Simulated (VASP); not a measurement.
# Ni3Pt with r2SCAN + rVV10: from relaxation to properties, part 10 of 15

Aim: relax Ni3Pt, then compute properties on the relaxed cell. The start is a computed cell from the Materials Project.

VASP 6.6.1, plane waves and PAW; the level of theory is named at each step.

Still holding for the runs below: The magnetic order is the lowest of the few collinear ones that converged above; longer or canted patterns were not tried.

So far, largest spin moment in the PAW sphere (μB): step 2 (magnetic order: ferromagnetic) 0.877; step 4 (magnetic order: antiferromagnetic, q = (0, 0, 1/2)) 0.736; step 5 (magnetic order: antiferromagnetic, q = (1/2, 1/2, 1/2)) 0.583; step 6 (magnetic order: antiferromagnetic, q = (1/2, 1/2, 0)) 0.708; step 8 (relaxing cell and atoms (r2SCAN + rVV10)) 0.874.

## 11. Total and projected DOS (r2SCAN + rVV10)

Level of this step: r2SCAN with rVV10, spin-polarised from a ferromagnetic start; plane waves and PAW (Ni, Pt) (VASP).

Here the states are counted by energy and projected on the atoms. The mesh is finer than in the run before.

INCAR

```
SYSTEM = Ni3Pt
PREC = Accurate
ENCUT = 400
EDIFF = 1E-06
NELM = 100
ISMEAR = -5
SIGMA = 0.2
LREAL = .FALSE.
ALGO = Normal
METAGGA = R2SCAN
LUSE_VDW = .TRUE.
IVDW_NL = 2
BPARAM = 11.95
CPARAM = 0.0093
LASPH = .TRUE.
NBANDS = 38
ISPIN = 2
MAGMOM = 0.874 0.874 0.874 0.339
LMAXMIX = 4
LORBIT = 11
LWAVE = .FALSE.
LCHARG = .FALSE.
KPAR = 8
NEDOS = 2001
```

POSCAR

```
Ni3Pt
1.0
    3.6126604685      0.0000000000      0.0000000000
    0.0000000000      3.6126604685      0.0000000000
    0.0000000000      0.0000000000      3.6126604685
Ni Pt
3 1
Direct
    0.5000000000      0.0000000000      0.5000000000
    0.0000000000      0.5000000000      0.5000000000
    0.5000000000      0.5000000000      0.0000000000
    0.0000000000      0.0000000000      0.0000000000
```

KPOINTS

```
Automatic mesh
0
Gamma
9 9 9
0 0 0
```

Potentials, in the order of the species: Ni and Pt (PBE family, release 64).

Run with:

```
> mpirun -np 8 vasp_std
```

Output:

```text
[... set-up lines as in an earlier step ...]
 entering main loop
       N       E                     dE             d eps       ncg     rms          rms(c)
Total rVV10 correction in eV:      0.9580464    45.9826634
Total rVV10 correction in eV:      0.9580464    45.9826634
Total rVV10 correction in eV:      0.9580464    45.9826634
Total rVV10 correction in eV:      0.9580464    45.9826634
Total rVV10 correction in eV:      0.9580464    45.9826634
Total rVV10 correction in eV:      0.9580464    45.9826634
Total rVV10 correction in eV:      0.9580464    45.9826634
Total rVV10 correction in eV:      0.9580464    45.9826634
DAV:   1     0.189111681508E+03    0.18911E+03   -0.14398E+04  5656   0.119E+03
DAV:   2    -0.764382528369E+02   -0.26555E+03   -0.24389E+03  5380   0.275E+02
DAV:   3    -0.965403618403E+02   -0.20102E+02   -0.19053E+02  5864   0.860E+01
DAV:   4    -0.969516067551E+02   -0.41124E+00   -0.41051E+00  5998   0.123E+01
DAV:   5    -0.969671044385E+02   -0.15498E-01   -0.15489E-01  6952   0.211E+00    0.236E+01
Total rVV10 correction in eV:      0.8744792    45.9826664
Total rVV10 correction in eV:      0.8744792    45.9826664
Total rVV10 correction in eV:      0.8744792    45.9826664
Total rVV10 correction in eV:      0.8744792    45.9826664
Total rVV10 correction in eV:      0.8744792    45.9826664
Total rVV10 correction in eV:      0.8744792    45.9826664
Total rVV10 correction in eV:      0.8744792    45.9826664
Total rVV10 correction in eV:      0.8744792    45.9826664
DAV:   6    -0.906795452641E+02    0.62876E+01   -0.23970E+01  6464   0.851E+01    0.245E+01
Total rVV10 correction in eV:      0.8917730    45.9826670
Total rVV10 correction in eV:      0.8917730    45.9826670
Total rVV10 correction in eV:      0.8917730    45.9826670
Total rVV10 correction in eV:      0.8917730    45.9826670
Total rVV10 correction in eV:      0.8917730    45.9826670
Total rVV10 correction in eV:      0.8917730    45.9826670
Total rVV10 correction in eV:      0.8917730    45.9826670
Total rVV10 correction in eV:      0.8917730    45.9826670
DAV:   7    -0.870460616253E+02    0.36335E+01   -0.21214E+01  6812   0.602E+01    0.835E+00
Total rVV10 correction in eV:      0.8911578    45.9826666
Total rVV10 correction in eV:      0.8911578    45.9826666
Total rVV10 correction in eV:      0.8911578    45.9826666
Total rVV10 correction in eV:      0.8911578    45.9826666
Total rVV10 correction in eV:      0.8911578    45.9826666
Total rVV10 correction in eV:      0.8911578    45.9826666
Total rVV10 correction in eV:      0.8911578    45.9826666
Total rVV10 correction in eV:      0.8911578    45.9826666
DAV:   8    -0.868375595083E+02    0.20850E+00   -0.51079E-01  7424   0.776E+00    0.405E+00
Total rVV10 correction in eV:      0.8878047    45.9826667
Total rVV10 correction in eV:      0.8878047    45.9826667
Total rVV10 correction in eV:      0.8878047    45.9826667
Total rVV10 correction in eV:      0.8878047    45.9826667
Total rVV10 correction in eV:      0.8878047    45.9826667
Total rVV10 correction in eV:      0.8878047    45.9826667
Total rVV10 correction in eV:      0.8878047    45.9826667
Total rVV10 correction in eV:      0.8878047    45.9826667
DAV:   9    -0.868162668709E+02    0.21293E-01   -0.16287E-01  7500   0.476E+00    0.132E+00
Total rVV10 correction in eV:      0.8856240    45.9826667
Total rVV10 correction in eV:      0.8856240    45.9826667
Total rVV10 correction in eV:      0.8856240    45.9826667
Total rVV10 correction in eV:      0.8856240    45.9826667
Total rVV10 correction in eV:      0.8856240    45.9826667
Total rVV10 correction in eV:      0.8856240    45.9826667
Total rVV10 correction in eV:      0.8856240    45.9826667
Total rVV10 correction in eV:      0.8856240    45.9826667
DAV:  10    -0.868153581944E+02    0.90868E-03   -0.29580E-02  5944   0.131E+00    0.531E-01
Total rVV10 correction in eV:      0.8838221    45.9826667
Total rVV10 correction in eV:      0.8838221    45.9826667
Total rVV10 correction in eV:      0.8838221    45.9826667
Total rVV10 correction in eV:      0.8838221    45.9826667
Total rVV10 correction in eV:      0.8838221    45.9826667
Total rVV10 correction in eV:      0.8838221    45.9826667
Total rVV10 correction in eV:      0.8838221    45.9826667
Total rVV10 correction in eV:      0.8838221    45.9826667
DAV:  11    -0.868142817519E+02    0.10764E-02   -0.42136E-03  6294   0.548E-01    0.196E-01
Total rVV10 correction in eV:      0.8827942    45.9826667
Total rVV10 correction in eV:      0.8827942    45.9826667
Total rVV10 correction in eV:      0.8827942    45.9826667
Total rVV10 correction in eV:      0.8827942    45.9826667
Total rVV10 correction in eV:      0.8827942    45.9826667
Total rVV10 correction in eV:      0.8827942    45.9826667
Total rVV10 correction in eV:      0.8827942    45.9826667
Total rVV10 correction in eV:      0.8827942    45.9826667
DAV:  12    -0.868145523407E+02   -0.27059E-03   -0.92994E-04  7184   0.373E-01    0.127E-01
Total rVV10 correction in eV:      0.8829429    45.9826668
Total rVV10 correction in eV:      0.8829429    45.9826668
Total rVV10 correction in eV:      0.8829429    45.9826668
Total rVV10 correction in eV:      0.8829429    45.9826668
Total rVV10 correction in eV:      0.8829429    45.9826668
Total rVV10 correction in eV:      0.8829429    45.9826668
Total rVV10 correction in eV:      0.8829429    45.9826668
Total rVV10 correction in eV:      0.8829429    45.9826668
DAV:  13    -0.868145558988E+02   -0.35581E-05   -0.12883E-04  5896   0.102E-01    0.652E-02
Total rVV10 correction in eV:      0.8831254    45.9826668
Total rVV10 correction in eV:      0.8831254    45.9826668
Total rVV10 correction in eV:      0.8831254    45.9826668
Total rVV10 correction in eV:      0.8831254    45.9826668
Total rVV10 correction in eV:      0.8831254    45.9826668
Total rVV10 correction in eV:      0.8831254    45.9826668
Total rVV10 correction in eV:      0.8831254    45.9826668
Total rVV10 correction in eV:      0.8831254    45.9826668
DAV:  14    -0.868146225111E+02   -0.66612E-04   -0.40464E-05  6878   0.617E-02    0.175E-02
Total rVV10 correction in eV:      0.8831745    45.9826668
Total rVV10 correction in eV:      0.8831745    45.9826668
Total rVV10 correction in eV:      0.8831745    45.9826668
Total rVV10 correction in eV:      0.8831745    45.9826668
Total rVV10 correction in eV:      0.8831745    45.9826668
Total rVV10 correction in eV:      0.8831745    45.9826668
Total rVV10 correction in eV:      0.8831745    45.9826668
Total rVV10 correction in eV:      0.8831745    45.9826668
DAV:  15    -0.868146451435E+02   -0.22632E-04   -0.72331E-06  6076   0.235E-02    0.517E-03
Total rVV10 correction in eV:      0.8831856    45.9826668
Total rVV10 correction in eV:      0.8831856    45.9826668
Total rVV10 correction in eV:      0.8831856    45.9826668
Total rVV10 correction in eV:      0.8831856    45.9826668
Total rVV10 correction in eV:      0.8831856    45.9826668
Total rVV10 correction in eV:      0.8831856    45.9826668
Total rVV10 correction in eV:      0.8831856    45.9826668
Total rVV10 correction in eV:      0.8831856    45.9826668
DAV:  16    -0.868146485272E+02   -0.33837E-05   -0.96095E-07  3712   0.772E-03    0.260E-03
Total rVV10 correction in eV:      0.8831913    45.9826668
Total rVV10 correction in eV:      0.8831913    45.9826668
Total rVV10 correction in eV:      0.8831913    45.9826668
Total rVV10 correction in eV:      0.8831913    45.9826668
Total rVV10 correction in eV:      0.8831913    45.9826668
Total rVV10 correction in eV:      0.8831913    45.9826668
Total rVV10 correction in eV:      0.8831913    45.9826668
Total rVV10 correction in eV:      0.8831913    45.9826668
DAV:  17    -0.868146475633E+02    0.96392E-06   -0.21351E-07  3122   0.438E-03
Total rVV10 correction in eV:      0.8831981    45.9826668
Total rVV10 correction in eV:      0.8831981    45.9826668
Total rVV10 correction in eV:      0.8831981    45.9826668
Total rVV10 correction in eV:      0.8831981    45.9826668
Total rVV10 correction in eV:      0.8831981    45.9826668
Total rVV10 correction in eV:      0.8831981    45.9826668
Total rVV10 correction in eV:      0.8831981    45.9826668
Total rVV10 correction in eV:      0.8831981    45.9826668
Total rVV10 correction in eV:      0.8831941    45.9826668
Total rVV10 correction in eV:      0.8831941    45.9826668
Total rVV10 correction in eV:      0.8831941    45.9826668
Total rVV10 correction in eV:      0.8831941    45.9826668
Total rVV10 correction in eV:      0.8831941    45.9826668
Total rVV10 correction in eV:      0.8831941    45.9826668
Total rVV10 correction in eV:      0.8831941    45.9826668
Total rVV10 correction in eV:      0.8831941    45.9826668
   1 F= -.86814648E+02 E0= -.86814648E+02  d E =0.000000E+00  mag=     2.6349
 -----------------------------------------------------------------------------
|                                                                             |
|           W    W    AA    RRRRR   N    N  II  N    N   GGGG   !!!           |
|           W    W   A  A   R    R  NN   N  II  NN   N  G    G  !!!           |
|           W    W  A    A  R    R  N N  N  II  N N  N  G       !!!           |
|           W WW W  AAAAAA  RRRRR   N  N N  II  N  N N  G  GGG   !            |
|           WW  WW  A    A  R   R   N   NN  II  N   NN  G    G                |
|           W    W  A    A  R    R  N    N  II  N    N   GGGG   !!!           |
|                                                                             |
|     Tetrahedron method does not include variations of the Fermi             |
|     occupations, so forces and stress will be inaccurate. We suggest        |
|     using a different smearing scheme ISMEAR = 1 or 2 for metals in         |
|     relaxations.                                                            |
|                                                                             |
 -----------------------------------------------------------------------------
```

The job ended after 2.4 min (8 MPI ranks of AMD EPYC 7R43, shared host; peak memory 2 GiB).

Parts of OUTCAR (step 11):

```text
   k-points           NKPTS =     35   k-points in BZ     NKDIM =     35   number of bands    NBANDS=     38

   NELECT =      40.0000    total number of electrons

 E-fermi :  10.0954

 spin component 1
 k-point     1 :       0.0000    0.0000    0.0000
  band No.  band energies     occupation
    ...
     17       9.4858      1.00000
     18       9.4858      1.00000
     19       9.7830      1.00000
     20       9.7830      1.00000
     21       9.7830      1.00000
     22      12.3724      0.00000
     23      12.3724      0.00000
     24      12.3724      0.00000
     25      18.5210      0.00000
     26      20.8865      0.00000
    ...

 k-point     2 :       0.1111    0.0000    0.0000
  band No.  band energies     occupation
    ...
     17       9.3816      1.00000
     18       9.4209      1.00000
     19       9.4271      1.00000
     20       9.4271      1.00000
     21       9.7778      1.00000
     22      11.5930     -0.00016
     23      12.9738      0.00000
     24      12.9738      0.00000
     25      18.9148      0.00000
     26      20.7401      0.00000
    ...

  Total       -0.1078869     -0.1078869     -0.1078869      0.0000000     -0.0000000      0.0000000
  in kB       -3.6660467     -3.6660467     -3.6660467      0.0000000     -0.0000000      0.0000000
  external PRESSURE =      -3.6660467 kB  Pullay stress =       0.0000000 kB

  FREE ENERGIE OF THE ION-ELECTRON SYSTEM (eV)
  ---------------------------------------------------
  free  energy   TOTEN  =       -86.8146475633 eV

  energy  without entropy=      -86.8146475633  energy(sigma->0) =      -86.81464756

 magnetization (x)
# of ion       s       p       d       tot
------------------------------------------
    1       -0.008  -0.034   0.848   0.806
    2       -0.008  -0.034   0.848   0.806
    3       -0.008  -0.034   0.848   0.806
    4       -0.012  -0.063   0.367   0.293
--------------------------------------------------
tot         -0.034  -0.164   2.911   2.712

[... 7 parts as in an earlier step ...]

[... 15 further parts left out ...]
```

With tetrahedra the forces and stress of a metal are not exact derivatives of the energy.

Numbers from this step:

* irreducible k-points: 35
* free energy (TOTEN): -86.8146 eV
* Fermi energy: 10.10 eV
* pressure: -0.3666 GPa
* moment of the cell, from the last line of the log: 2.635 μB
* DOS at the Fermi level: 4.750 states/eV/cell

Spin moment in the PAW sphere by atom:

| atom | spin moment in the PAW sphere (μB) |
| --- | --- |
| Ni1 | 0.806 |
| Ni2 | 0.806 |
| Ni3 | 0.806 |
| Pt4 | 0.293 |

The density of states has structure finer than the step of the table below, so its rows give means over 1 eV, whole bins alone (the curve runs from -12.0 to 7.89 eV). Peaks (eV: height): total down -4.6: 5.31, -1.9: 5.84, -1.2: 5.4, 0.4: 5.98; total up -2.9: 7.76, -1.7: 5.09, -1.2: 6.15, -0.8: 5.00; Ni d up -2.8: 6.46, -2.0: 4.32, -1.2: 5.18, -0.8: 3.52; Ni d down -1.9: 4.74, -1.2: 4.55, 0.0: 4.44, 0.4: 4.80; Pt d up -6.0: 1.30, -5.0: 2.06, -2.9: 0.651, -0.8: 1.27.

States under -12.0 eV and over 7.9 eV are left out. Table of density of states by energy, zero at the Fermi level; means over each step; 7 of 14 lines; values in states/eV/cell:

| energy (eV) | total down | total up | Ni d up | Ni d down | Pt d up | Pt d down | Ni p up |
| --- | --- | --- | --- | --- | --- | --- | --- |
| -11 | 0 | 0 | 0 | 0 | 0 | 0 | 0 |
| -10 | 0.0339 | 0.0178 | 0 | 0 | 0 | 1.9e-5 | 2.8e-4 |
| -9 | 0.141 | 0.125 | 0.00114 | 0.00115 | 0.00119 | 0.00155 | 0.00591 |
| -8 | 0.260 | 0.250 | 0.00813 | 0.00675 | 0.0113 | 0.0117 | 0.0224 |
| -7 | 0.339 | 0.396 | 0.0355 | 0.0196 | 0.0513 | 0.0396 | 0.0408 |
| -6 | 1.48 | 1.86 | 0.444 | 0.253 | 0.749 | 0.576 | 0.100 |
| -5 | 1.92 | 2.75 | 1.03 | 0.499 | 1.24 | 0.973 | 0.148 |
| -4 | 2.17 | 2.11 | 1.24 | 0.721 | 0.486 | 1.00 | 0.100 |
| -3 | 1.54 | 4.93 | 3.97 | 0.943 | 0.385 | 0.298 | 0.157 |
| -2 | 4.84 | 4.39 | 3.66 | 3.74 | 0.434 | 0.429 | 0.0850 |
| -1 | 4.11 | 4.17 | 3.18 | 3.46 | 0.806 | 0.348 | 0.0469 |
| 0 | 3.92 | 0.713 | 0.369 | 3.32 | 0.119 | 0.441 | 0.0680 |
| 1 | 1.11 | 0.368 | 0.121 | 0.738 | 0.0579 | 0.177 | 0.0698 |
| 2 | 0.412 | 0.465 | 0.126 | 0.176 | 0.0786 | 0.0651 | 0.108 |
| 3 | 0.581 | 0.504 | 0.119 | 0.203 | 0.0752 | 0.0973 | 0.136 |
| 4 | 0.483 | 0.411 | 0.0888 | 0.145 | 0.0515 | 0.0673 | 0.121 |
| 5 | 0.362 | 0.356 | 0.0767 | 0.0966 | 0.0372 | 0.0431 | 0.103 |
| 6 | 0.303 | 0.319 | 0.0765 | 0.0847 | 0.0271 | 0.0277 | 0.0661 |
| 7 | 0.396 | 0.484 | 0.102 | 0.107 | 0.0571 | 0.0410 | 0.0843 |

The finer mesh and the other smearing move the Fermi level by +0.03 eV from the 6×6×6 run, a small shift, which tests the Fermi level alone. Of the states within 0.3 eV of the Fermi level, the largest shares in the PAW spheres are Ni d 81 % and Pt d 11 %. The rest lies in smaller channels or between the spheres.

(Continued in part 11 of 15.)

[Lines on the potential files, build, host, timing and source positions are cut from VASP's logs without a mark.]

[Logs are printed without paths, hosts, clocks, repeated set-up lines and the standing remarks that a program may print on its own settings, such as how far it seeks lower states.]

[Hosts, paths, dates, database ids (printed as entryN), source tags and the programs' standing remarks are cut or masked in the printed files.]

[A measured line is paired with the nearest computed mode of its activity, which favours agreement.]

[In band tables of VASP the shares of atoms and orbitals are scaled to a sum of 1 inside the atoms' spheres.]
